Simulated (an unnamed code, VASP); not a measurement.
# C (twisted graphene bilayer, 46.83 deg): VASP beside the unnamed code, part 2 of 3

One calculation is typed for both programs; each brings its own data sets. How far apart do they land? The cell is taken from a series of runs on this material, whose earlier steps may have relaxed, scaled, displaced or heated it; both programs get it as it stands.

VASP 6.6.1 and the unnamed code.

So far. Step 4 (Differences): The largest component of a force difference here is 7 meV/Å. Where the cell holds vacuum, a pressure given here is an average over it and none of the material.

## (5) VASP: single point, PBE with D4, pair 2

Level of this step: PBE with D4; plane waves and PAW (C) (VASP).

A single point takes one fixed geometry, so differences don't come from the geometry; what else differs is listed under the comparison.

Contents of INCAR:

```
SYSTEM = C
PREC = Accurate
ENCUT = 520
EDIFF = 1E-06
NELM = 120
ISMEAR = 0
SIGMA = 0.05
LREAL = Auto
ALGO = Normal
GGA = PE
IVDW = 13
NBANDS = 208
LORBIT = 11
LWAVE = .FALSE.
LCHARG = .FALSE.
ISIF = 2
LASPH = .TRUE.
GGA_COMPAT = .FALSE.
KPAR = 2
```

Contents of POSCAR:

```
C
1.0
   10.7229000000      0.0000000000      0.0000000000
   -5.3614500000      9.2863000000      0.0000000000
    0.0000000000      0.0000000000     15.5300000000
C
76
Direct
    0.1754500000      0.7719400000      0.3905400000
    0.1929833333      0.6491266667      0.3906200000
    0.2807033333      0.0350966667      0.3905000000
    0.2982500000      0.9122900000      0.3905600000
    0.1228000000      0.1403500000      0.3904100000
    0.1403500000      0.0175500000      0.3904100000
    0.2280600000      0.4035100000      0.3905400000
    0.2456066667      0.2807033333      0.3905000000
    0.3333333333      0.6666666667      0.3905900000
    0.3508733333      0.5438566667      0.3906200000
    0.4385966667      0.9298233333      0.3905800000
    0.4561433333      0.8070166667      0.3906200000
    0.3859600000      0.2982500000      0.3905600000
    0.4035100000      0.1754500000      0.3905400000
    0.4912266667      0.5614033333      0.3905800000
    0.5087733333      0.4385966667      0.3905800000
    0.5964900000      0.8245500000      0.3905400000
    0.6140400000      0.7017500000      0.3905600000
    0.7017500000      0.0877100000      0.3905600000
    0.7192966667      0.9649033333      0.3905000000
    0.5438566667      0.1929833333      0.3906200000
    0.5614033333      0.0701766667      0.3905800000
    0.6491266667      0.4561433333      0.3906200000
    0.6666666667      0.3333333333      0.3905900000
    0.7543933333      0.7192966667      0.3905000000
    0.7719400000      0.5964900000      0.3905400000
    0.8596500000      0.9824500000      0.3904100000
    0.8772000000      0.8596500000      0.3904100000
    0.8070166667      0.3508733333      0.3906200000
    0.8245500000      0.2280600000      0.3905400000
    0.9122900000      0.6140400000      0.3905600000
    0.9298233333      0.4912266667      0.3905800000
    0.0175500000      0.8772000000      0.3904100000
    0.0350966667      0.7543933333      0.3905000000
    0.9649033333      0.2456066667      0.3905000000
    0.9824500000      0.1228000000      0.3904100000
    0.0701766667      0.5087733333      0.3905800000
    0.0877100000      0.3859600000      0.3905600000
    0.7543933333      0.0350966667      0.5901800000
    0.7719400000      0.1754500000      0.5901400000
    0.8070166667      0.4561433333      0.5900600000
    0.8245500000      0.5964900000      0.5901400000
    0.6491266667      0.1929833333      0.5900600000
    0.6666666667      0.3333333333      0.5900900000
    0.4912266667      0.9298233333      0.5901000000
    0.5087733333      0.0701766667      0.5901000000
    0.7017500000      0.6140400000      0.5901200000
    0.7192966667      0.7543933333      0.5901800000
    0.5438566667      0.3508733333      0.5900600000
    0.5614033333      0.4912266667      0.5901000000
    0.3859600000      0.0877100000      0.5901200000
    0.4035100000      0.2280600000      0.5901400000
    0.5964900000      0.7719400000      0.5901400000
    0.6140400000      0.9122900000      0.5901200000
    0.4385966667      0.5087733333      0.5901000000
    0.4561433333      0.6491266667      0.5900600000
    0.2807033333      0.2456066667      0.5901800000
    0.2982500000      0.3859600000      0.5901200000
    0.1228000000      0.9824500000      0.5902700000
    0.1403500000      0.1228000000      0.5902700000
    0.3333333333      0.6666666667      0.5900900000
    0.3508733333      0.8070166667      0.5900600000
    0.1754500000      0.4035100000      0.5901400000
    0.1929833333      0.5438566667      0.5900600000
    0.0175500000      0.1403500000      0.5902700000
    0.0350966667      0.2807033333      0.5901800000
    0.8596500000      0.8772000000      0.5902700000
    0.8772000000      0.0175500000      0.5902700000
    0.2280600000      0.8245500000      0.5901400000
    0.2456066667      0.9649033333      0.5901800000
    0.0701766667      0.5614033333      0.5901000000
    0.0877100000      0.7017500000      0.5901200000
    0.9122900000      0.2982500000      0.5901200000
    0.9298233333      0.4385966667      0.5901000000
    0.9649033333      0.7192966667      0.5901800000
    0.9824500000      0.8596500000      0.5902700000
```

Contents of KPOINTS:

```
Automatic mesh
0
Gamma
3 3 1
0 0 0
```

Potentials, in the order of the species: C (PBE family, release 64).

Run with:

```
$ mpirun -np 8 vasp_std
```

What it wrote:

```text
[banner, memory and clock lines left out]
running    8 mpi-ranks, on    1 nodes
[...]
[... a notice as in an earlier step ...]

 LDA part: xc-table for (Slater+PW92), standard interpolation
 POSCAR, INCAR and KPOINTS ok, starting setup
[...]
entering main loop
       N       E                     dE             d eps       ncg     rms          rms(c)
DAV:   1     0.231975670993E+04    0.23198E+04   -0.13405E+05  1280   0.123E+03
DAV:   2    -0.411551496727E+03   -0.27313E+04   -0.26108E+04  1776   0.301E+02
DAV:   3    -0.736006336576E+03   -0.32445E+03   -0.32169E+03  1472   0.104E+02
DAV:   4    -0.745843500360E+03   -0.98372E+01   -0.98008E+01  1616   0.209E+01
[...]
DAV:  19    -0.699168546445E+03   -0.16815E-04   -0.80283E-07   960   0.104E-03    0.487E-04
DAV:  20    -0.699168548704E+03   -0.22588E-05   -0.92586E-08   840   0.479E-04    0.119E-04
DAV:  21    -0.699168548942E+03   -0.23823E-06   -0.22873E-08   888   0.269E-04
   1 F= -.71048577E+03 E0= -.71047324E+03  d E =-.250643E-01
```

From OUTCAR (step 5):

```text
  FREE ENERGIE OF THE ION-ELECTRON SYSTEM (eV)
  ---------------------------------------------------
  free  energy   TOTEN  =      -710.4857724071 eV

  energy  without entropy=     -710.4607081425  energy(sigma->0) =     -710.47324027

[... 1 part as in an earlier step ...]
```

## (6) the unnamed code: single point, PBE with D4, pair 2

The same cell, functional, mesh and smearing now go to the unnamed code, which takes its cutoff from its data sets.

The cell is taken from a series of runs on this material, whose earlier steps may have relaxed, scaled, displaced or heated it; both programs get it as it stands.

Contents of input.yaml:

```yaml
crystal:
  lattice:
    - [10.7229, 0.0, 0.0]
    - [-5.36145, 9.2863, 0.0]
    - [0.0, 0.0, 15.53]
  atoms:
    - { symbol: C, position: [0.17545, 0.77194, 0.39054] }
    - { symbol: C, position: [0.19298, 0.64913, 0.39062] }
    - { symbol: C, position: [0.2807, 0.0351, 0.3905] }
    - { symbol: C, position: [0.29825, 0.91229, 0.39056] }
    - { symbol: C, position: [0.1228, 0.14035, 0.39041] }
    - { symbol: C, position: [0.14035, 0.01755, 0.39041] }
    - { symbol: C, position: [0.22806, 0.40351, 0.39054] }
    - { symbol: C, position: [0.24561, 0.2807, 0.3905] }
    - { symbol: C, position: [0.33333, 0.66667, 0.39059] }
    - { symbol: C, position: [0.35087, 0.54386, 0.39062] }
    - { symbol: C, position: [0.4386, 0.92982, 0.39058] }
    - { symbol: C, position: [0.45614, 0.80702, 0.39062] }
    - { symbol: C, position: [0.38596, 0.29825, 0.39056] }
    - { symbol: C, position: [0.40351, 0.17545, 0.39054] }
    - { symbol: C, position: [0.49123, 0.5614, 0.39058] }
    - { symbol: C, position: [0.50877, 0.4386, 0.39058] }
    - { symbol: C, position: [0.59649, 0.82455, 0.39054] }
    - { symbol: C, position: [0.61404, 0.70175, 0.39056] }
    - { symbol: C, position: [0.70175, 0.08771, 0.39056] }
    - { symbol: C, position: [0.7193, 0.9649, 0.3905] }
    - { symbol: C, position: [0.54386, 0.19298, 0.39062] }
    - { symbol: C, position: [0.5614, 0.07018, 0.39058] }
    - { symbol: C, position: [0.64913, 0.45614, 0.39062] }
    - { symbol: C, position: [0.66667, 0.33333, 0.39059] }
    - { symbol: C, position: [0.75439, 0.7193, 0.3905] }
    - { symbol: C, position: [0.77194, 0.59649, 0.39054] }
    - { symbol: C, position: [0.85965, 0.98245, 0.39041] }
    - { symbol: C, position: [0.8772, 0.85965, 0.39041] }
    - { symbol: C, position: [0.80702, 0.35087, 0.39062] }
    - { symbol: C, position: [0.82455, 0.22806, 0.39054] }
    - { symbol: C, position: [0.91229, 0.61404, 0.39056] }
    - { symbol: C, position: [0.92982, 0.49123, 0.39058] }
    - { symbol: C, position: [0.01755, 0.8772, 0.39041] }
    - { symbol: C, position: [0.0351, 0.75439, 0.3905] }
    - { symbol: C, position: [0.9649, 0.24561, 0.3905] }
    - { symbol: C, position: [0.98245, 0.1228, 0.39041] }
    - { symbol: C, position: [0.07018, 0.50877, 0.39058] }
    - { symbol: C, position: [0.08771, 0.38596, 0.39056] }
    - { symbol: C, position: [0.75439, 0.0351, 0.59018] }
    - { symbol: C, position: [0.77194, 0.17545, 0.59014] }
    - { symbol: C, position: [0.80702, 0.45614, 0.59006] }
    - { symbol: C, position: [0.82455, 0.59649, 0.59014] }
    - { symbol: C, position: [0.64913, 0.19298, 0.59006] }
    - { symbol: C, position: [0.66667, 0.33333, 0.59009] }
    - { symbol: C, position: [0.49123, 0.92982, 0.5901] }
    - { symbol: C, position: [0.50877, 0.07018, 0.5901] }
    - { symbol: C, position: [0.70175, 0.61404, 0.59012] }
    - { symbol: C, position: [0.7193, 0.75439, 0.59018] }
    - { symbol: C, position: [0.54386, 0.35087, 0.59006] }
    - { symbol: C, position: [0.5614, 0.49123, 0.5901] }
    - { symbol: C, position: [0.38596, 0.08771, 0.59012] }
    - { symbol: C, position: [0.40351, 0.22806, 0.59014] }
    - { symbol: C, position: [0.59649, 0.77194, 0.59014] }
    - { symbol: C, position: [0.61404, 0.91229, 0.59012] }
    - { symbol: C, position: [0.4386, 0.50877, 0.5901] }
    - { symbol: C, position: [0.45614, 0.64913, 0.59006] }
    - { symbol: C, position: [0.2807, 0.24561, 0.59018] }
    - { symbol: C, position: [0.29825, 0.38596, 0.59012] }
    - { symbol: C, position: [0.1228, 0.98245, 0.59027] }
    - { symbol: C, position: [0.14035, 0.1228, 0.59027] }
    - { symbol: C, position: [0.33333, 0.66667, 0.59009] }
    - { symbol: C, position: [0.35087, 0.80702, 0.59006] }
    - { symbol: C, position: [0.17545, 0.40351, 0.59014] }
    - { symbol: C, position: [0.19298, 0.54386, 0.59006] }
    - { symbol: C, position: [0.01755, 0.14035, 0.59027] }
    - { symbol: C, position: [0.0351, 0.2807, 0.59018] }
    - { symbol: C, position: [0.85965, 0.8772, 0.59027] }
    - { symbol: C, position: [0.8772, 0.01755, 0.59027] }
    - { symbol: C, position: [0.22806, 0.82455, 0.59014] }
    - { symbol: C, position: [0.24561, 0.9649, 0.59018] }
    - { symbol: C, position: [0.07018, 0.5614, 0.5901] }
    - { symbol: C, position: [0.08771, 0.70175, 0.59012] }
    - { symbol: C, position: [0.91229, 0.29825, 0.59012] }
    - { symbol: C, position: [0.92982, 0.4386, 0.5901] }
    - { symbol: C, position: [0.9649, 0.7193, 0.59018] }
    - { symbol: C, position: [0.98245, 0.85965, 0.59027] }
kpoints:
  mp_grid: { grid: [3, 3, 1] }
hamiltonian:
  xc: pbe
  dispersion: d4
scf:
  occupations: { method: gaussian, width: 0.05 }
output:
  forces: true
  eigenvalues: true
```

Run with:

```
$ dft run input.yaml --threads 4 --pin off --max-ram 15872MiB --backend cpu --events-out ev --progress --plain --runs-dir out
```

What it wrote:

```text
[...]
atom  37  C      0.02501457    -0.03036198    -0.08488416
  atom  38  C     -0.04865060     0.01959946    -0.10145303
  atom  39  C      0.02572382     0.02369653     0.11331148
  atom  40  C     -0.01741521     0.00134583     0.09441289
  atom  41  C     -0.02377056     0.02120063     0.09253013
  atom  42  C      0.00754209    -0.01575493     0.09441289
  atom  43  C      0.03024556     0.00998559     0.09253013
  atom  44  C      0.00000000     0.00000000     0.07293015
[...]
atom  73  C      0.00735167     0.05193238     0.10145303
  atom  74  C      0.01378696    -0.03684424     0.08488416
  atom  75  C     -0.03338371     0.01042922     0.11331148
  atom  76  C     -0.00872926    -0.02088207     0.13095334
  max |Σ_I F_I| component: 5.55e-17 eV/Å
--- Band table (eV) ---
[...]
```

Wall time 44 s (4 threads of Arm Neoverse V1, shared host); peak memory 4.2 GiB.

## (7) Side by side

Forces on 7 of the 76 atoms, those with the largest forces and the largest differences (eV/Å; atoms numbered as in POSCAR):

```tsv
atom	unnamed code x, y, z	VASP x, y, z
C5	-0.009, 0.021, -0.131	-0.017, 0.023, -0.132
C6	0.014, 0.018, -0.131	0.012, 0.026, -0.132
C27	-0.014, -0.018, -0.131	-0.012, -0.026, -0.132
C59	0.014, -0.018, 0.131	0.012, -0.026, 0.132
C65	0.009, 0.021, 0.131	0.017, 0.023, 0.132
C68	-0.014, 0.018, 0.131	-0.012, 0.026, 0.132
C76	-0.009, -0.021, 0.131	-0.017, -0.023, 0.132
```

The forces differ by 3.1 meV/Å r.m.s., which is 5.0 % of the r.m.s. force of 0.062 eV/Å (both taken over all components). Where the cell holds vacuum, a pressure given here is an average over it and none of the material.

## (8) the unnamed code: single point, PBE with D4, pair 3

A single point takes one fixed geometry, so differences don't come from the geometry; what else differs is listed under the comparison.

The cell is taken from a series of runs on this material, whose earlier steps may have relaxed, scaled, displaced or heated it; both programs get it as it stands.

Contents of input.yaml:

```yaml
crystal:
  lattice:
    - [10.7229, 0.0, 0.0]
    - [-5.36145, 9.2863, 0.0]
    - [0.0, 0.0, 15.53]
  atoms:
    - { symbol: C, position: [0.17545, 0.77194, 0.39054] }
    - { symbol: C, position: [0.19298, 0.64913, 0.39062] }
    - { symbol: C, position: [0.2807, 0.0351, 0.3905] }
    - { symbol: C, position: [0.29825, 0.91229, 0.39056] }
    - { symbol: C, position: [0.1228, 0.14035, 0.39041] }
    - { symbol: C, position: [0.14035, 0.01755, 0.39041] }
    - { symbol: C, position: [0.22806, 0.40351, 0.39054] }
    - { symbol: C, position: [0.24561, 0.2807, 0.3905] }
    - { symbol: C, position: [0.33333, 0.66667, 0.39059] }
    - { symbol: C, position: [0.35087, 0.54386, 0.39062] }
    - { symbol: C, position: [0.4386, 0.92982, 0.39058] }
    - { symbol: C, position: [0.45614, 0.80702, 0.39062] }
    - { symbol: C, position: [0.38596, 0.29825, 0.39056] }
    - { symbol: C, position: [0.40351, 0.17545, 0.39054] }
    - { symbol: C, position: [0.49123, 0.5614, 0.39058] }
    - { symbol: C, position: [0.50877, 0.4386, 0.39058] }
    - { symbol: C, position: [0.59649, 0.82455, 0.39054] }
    - { symbol: C, position: [0.61404, 0.70175, 0.39056] }
    - { symbol: C, position: [0.70175, 0.08771, 0.39056] }
    - { symbol: C, position: [0.7193, 0.9649, 0.3905] }
    - { symbol: C, position: [0.54386, 0.19298, 0.39062] }
    - { symbol: C, position: [0.5614, 0.07018, 0.39058] }
    - { symbol: C, position: [0.64913, 0.45614, 0.39062] }
    - { symbol: C, position: [0.66667, 0.33333, 0.39059] }
    - { symbol: C, position: [0.75439, 0.7193, 0.3905] }
    - { symbol: C, position: [0.77194, 0.59649, 0.39054] }
    - { symbol: C, position: [0.85965, 0.98245, 0.39041] }
    - { symbol: C, position: [0.8772, 0.85965, 0.39041] }
    - { symbol: C, position: [0.80702, 0.35087, 0.39062] }
    - { symbol: C, position: [0.82455, 0.22806, 0.39054] }
    - { symbol: C, position: [0.91229, 0.61404, 0.39056] }
    - { symbol: C, position: [0.92982, 0.49123, 0.39058] }
    - { symbol: C, position: [0.01755, 0.8772, 0.39041] }
    - { symbol: C, position: [0.0351, 0.75439, 0.3905] }
    - { symbol: C, position: [0.9649, 0.24561, 0.3905] }
    - { symbol: C, position: [0.98245, 0.1228, 0.39041] }
    - { symbol: C, position: [0.07018, 0.50877, 0.39058] }
    - { symbol: C, position: [0.08771, 0.38596, 0.39056] }
    - { symbol: C, position: [0.75439, 0.0351, 0.66101] }
    - { symbol: C, position: [0.77194, 0.17545, 0.66097] }
    - { symbol: C, position: [0.80702, 0.45614, 0.66089] }
    - { symbol: C, position: [0.82455, 0.59649, 0.66097] }
    - { symbol: C, position: [0.64913, 0.19298, 0.66089] }
    - { symbol: C, position: [0.66667, 0.33333, 0.66092] }
    - { symbol: C, position: [0.49123, 0.92982, 0.66093] }
    - { symbol: C, position: [0.50877, 0.07018, 0.66093] }
    - { symbol: C, position: [0.70175, 0.61404, 0.66095] }
    - { symbol: C, position: [0.7193, 0.75439, 0.66101] }
    - { symbol: C, position: [0.54386, 0.35087, 0.66089] }
    - { symbol: C, position: [0.5614, 0.49123, 0.66093] }
    - { symbol: C, position: [0.38596, 0.08771, 0.66095] }
    - { symbol: C, position: [0.40351, 0.22806, 0.66097] }
    - { symbol: C, position: [0.59649, 0.77194, 0.66097] }
    - { symbol: C, position: [0.61404, 0.91229, 0.66095] }
    - { symbol: C, position: [0.4386, 0.50877, 0.66093] }
    - { symbol: C, position: [0.45614, 0.64913, 0.66089] }
    - { symbol: C, position: [0.2807, 0.24561, 0.66101] }
    - { symbol: C, position: [0.29825, 0.38596, 0.66095] }
    - { symbol: C, position: [0.1228, 0.98245, 0.6611] }
    - { symbol: C, position: [0.14035, 0.1228, 0.6611] }
    - { symbol: C, position: [0.33333, 0.66667, 0.66092] }
    - { symbol: C, position: [0.35087, 0.80702, 0.66089] }
    - { symbol: C, position: [0.17545, 0.40351, 0.66097] }
    - { symbol: C, position: [0.19298, 0.54386, 0.66089] }
    - { symbol: C, position: [0.01755, 0.14035, 0.6611] }
    - { symbol: C, position: [0.0351, 0.2807, 0.66101] }
    - { symbol: C, position: [0.85965, 0.8772, 0.6611] }
    - { symbol: C, position: [0.8772, 0.01755, 0.6611] }
    - { symbol: C, position: [0.22806, 0.82455, 0.66097] }
    - { symbol: C, position: [0.24561, 0.9649, 0.66101] }
    - { symbol: C, position: [0.07018, 0.5614, 0.66093] }
    - { symbol: C, position: [0.08771, 0.70175, 0.66095] }
    - { symbol: C, position: [0.91229, 0.29825, 0.66095] }
    - { symbol: C, position: [0.92982, 0.4386, 0.66093] }
    - { symbol: C, position: [0.9649, 0.7193, 0.66101] }
    - { symbol: C, position: [0.98245, 0.85965, 0.6611] }
kpoints:
  mp_grid: { grid: [3, 3, 1] }
hamiltonian:
  xc: pbe
  dispersion: d4
scf:
  occupations: { method: gaussian, width: 0.05 }
output:
  forces: true
  eigenvalues: true
```

What it wrote:

```text
[...]
atom  37  C     -0.00145209    -0.00098246     0.03278293
  atom  38  C     -0.00102736     0.00113536     0.02418282
  atom  39  C      0.00021393     0.00053932    -0.02744985
  atom  40  C     -0.00039460    -0.00317744    -0.03431226
  atom  41  C     -0.00085320    -0.00099465    -0.01926200
  atom  42  C      0.00294905     0.00124698    -0.03431226
  atom  43  C     -0.00043479     0.00123621    -0.01926200
  atom  44  C      0.00000000     0.00000000    -0.04010927
[...]
atom  73  C     -0.00046957     0.00145740    -0.02418282
  atom  74  C      0.00157688     0.00076632    -0.03278293
  atom  75  C     -0.00057403    -0.00008439    -0.02744985
  atom  76  C      0.00100136    -0.00191222    -0.02945086
  max |Σ_I F_I| component: 2.26e-16 eV/Å
--- Band table (eV) ---
[...]
```

Run time: 39 s. Hardware: 4 threads of Arm Neoverse V1, shared host; peak memory 4.2 GiB.

(Continued in part 3 of 3.)

[Lines on the potential files, build, host, timing and source positions are cut from VASP's logs without a mark.]

[Logs are printed without paths, hosts, clocks, repeated set-up lines and the standing remarks that a program may print on its own settings, such as how far it seeks lower states.]

[Hosts, paths, dates, database ids (printed as entryN), source tags and the programs' standing remarks are cut or masked in the printed files.]

[VASP runs that did not converge can be left out without a line of their own.]
